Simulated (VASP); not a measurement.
All values below come from PBEsol GGA, VASP's PBE PAW potentials (set 64) (plane waves; VASP).

VASP input:

### INCAR
```
SYSTEM = CdSiP2
PREC = Accurate
ENCUT = 400
EDIFF = 1E-7
NELM = 100
ALGO = Normal
LREAL = .FALSE.
LASPH = .TRUE.
ISMEAR = -5
GGA = PS
LMAXMIX = 4
LWAVE = .FALSE.
LCHARG = .TRUE.
LORBIT = 11
NEDOS = 601
ISIF = 2
LEFG = .TRUE.
```

### POSCAR
```
CdSiP2
1
   -2.8229204784     2.8229204784     5.2491189347
    2.8229204784    -2.8229204784     5.2491189347
    2.8229204784     2.8229204784    -5.2491189347
Cd Si P
2 2 4
Direct
  0.7500000000   0.2500000000   0.5000000000
  0.0000000000   0.0000000000   0.0000000000
  0.2500000000   0.7500000000   0.5000000000
  0.5000000000   0.5000000000   0.0000000000
  0.1684391213   0.1250000000   0.5434391213
  0.5815608787   0.6250000000   0.4565608787
  0.3750000000   0.8315608787   0.9565608787
  0.8750000000   0.4184391213   0.0434391213
```

### KPOINTS
```
Automatic mesh
0
Gamma
6 6 6
0 0 0
```

POTCAR, in this order: Cd Si P (PBE.64 set). Program: vasp_std.

Task: What does the run give for the energy per atom (σ→0), band gap (on the k-mesh)?

Result: 
| Quantity | Result |
|---|---|
| energy per atom (σ→0) | -4.821 eV/atom |
| band gap (on the k-mesh) | 1.25 eV |

### OSZICAR
```
...
DAV:  10    -0.385697873218E+02    0.42447E-03   -0.20807E-03  2155   0.367E-01    0.110E-01
DAV:  11    -0.385698366506E+02   -0.49329E-04   -0.19629E-03  2270   0.386E-01    0.607E-02
DAV:  12    -0.385697811150E+02    0.55536E-04   -0.41624E-04  2148   0.203E-01    0.428E-02
DAV:  13    -0.385697883352E+02   -0.72202E-05   -0.12813E-05  2280   0.300E-02    0.246E-02
DAV:  14    -0.385697791415E+02    0.91936E-05   -0.30845E-05  2210   0.629E-02    0.609E-03
DAV:  15    -0.385697793254E+02   -0.18388E-06   -0.76489E-06  2273   0.153E-02    0.104E-03
DAV:  16    -0.385697793328E+02   -0.73651E-08   -0.25504E-07  1870   0.397E-03
   1 F= -.38569779E+02 E0= -.38569779E+02  d E =0.000000E+00
```

The structure was generated: CdSiP2 was put into the chalcopyrite type (I-42d), which is its known structure. It was relaxed first, which changed the volume by +5 %.
